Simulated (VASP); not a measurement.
VASP runs on CsCl (space group Pm-3m) share one base input (PBE0 hybrid, plane waves, VASP's PBE PAW potentials (set 64)) and change the settings named in each case.

File POSCAR:
```
CsCl
1
    4.1780930000     0.0000000000     0.0000000000
    0.0000000000     4.1780930000     0.0000000000
    0.0000000000     0.0000000000     4.1780930000
Cs Cl
1 1
Direct
  0.0000000000   0.0000000000   0.0000000000
  0.5000000000   0.5000000000   0.5000000000
```

INCAR:
```
AEXX = 0.25
ALGO = Normal
EDIFF = 1E-6
ENCUT = 300
GGA = PE
HFRCUT = -1
ISIF = 2
ISMEAR = 0
ISYM = 3
LASPH = .TRUE.
LCHARG = .FALSE.
LHFCALC = .TRUE.
LMAXMIX = 4
LREAL = .FALSE.
LWAVE = .FALSE.
NELM = 100
PREC = Accurate
PRECFOCK = Fast
SIGMA = 0.02
SYSTEM = CsCl
```

File KPOINTS:
```
Regular mesh
0
G
 6 6 6
```

POTCAR, in this order: Cs_sv Cl (PBE.64 set). Program: vasp_std.

```tsv
change	E(σ→0) (eV/atom)	pressure (GPa)
base run	-4.0705	-0.27
AEXX removed, HFRCUT removed, ISYM removed, LHFCALC removed, PRECFOCK removed	-3.2697	0.16
HFRCUT removed, HFSCREEN = 0.2	-3.8217	-0.20
KPOINTS 4×4×4 Γ-centred mesh	-4.0706	-0.27
KPOINTS 5×5×5 Γ-centred mesh	-4.0706	-0.27
KPOINTS 7×7×7 Γ-centred mesh	-4.0706	-0.27
KPOINTS 8×8×8 Γ-centred mesh	-4.0705	-0.27
ENCUT = 240	-4.0714	-1.54
ENCUT = 270	-4.0699	-0.64
KPOINTS 4×4×4 Γ-centred mesh	-4.0706	-0.27
EDIFF = 1E-03	-4.0706	-0.42
```
The pressure still moves with the cutoff between 270 and 300 eV by more than its size in the base run, so neither its value nor its sign is converged at 300 eV. Energies of different potentials or functionals have different zeros.  Unless said otherwise, spin-orbit coupling is left out, though it shifts the bands of the heavy elements here.

Left out are runs that ran out of time, are held back, or changed the cell or the kind of run, fixed moments of cells without a moment, rows past the twelfth, gaps on odd meshes, pressures of charged cells and columns that move by less than the noise.

The structure comes from a computed database's CsCl entry; how it stands against other phases isn't given here. The cell was not relaxed at this level, its lattice was scaled by up to 2.5 %.
